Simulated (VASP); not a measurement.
Here is the system:

```
Cd2SrP2
1.0
    4.29500     0.00000     0.00000
   -2.14750     3.71958     0.00000
    0.00000     0.00000     7.20332
Sr Cd P
1 2 2
Direct
  0.00000   0.00000   0.00000
  0.33333   0.66667   0.63487
  0.66667   0.33333   0.36513
  0.66667   0.33333   0.74567
  0.33333   0.66667   0.25433
```

The numbers are results of LDA (Ceperley-Alder, Perdew-Zunger), VASP's LDA PAW potentials (set 64) (plane waves; VASP), not measurements. Settings: 300 eV cut-off, 5×5×3 Γ-centred mesh, Fermi-Dirac smearing of 0.010 eV, potentials Sr_sv Cd P.

At this cut-off the stress carries a Pulay error, which pulls relaxed volumes low.

Task: Give the stress tensor in GPa (positive for a compressed cell).

Result: 
```
-1.43   0.00   0.00
 0.00  -1.43   0.00
 0.00   0.00  -1.79
```
The pressure is its mean diagonal, -1.55 GPa.

The structure comes from a computed database's Cd2SrP2 entry (P-3m1); how it stands against other phases isn't given here. The cell was not relaxed at this level.
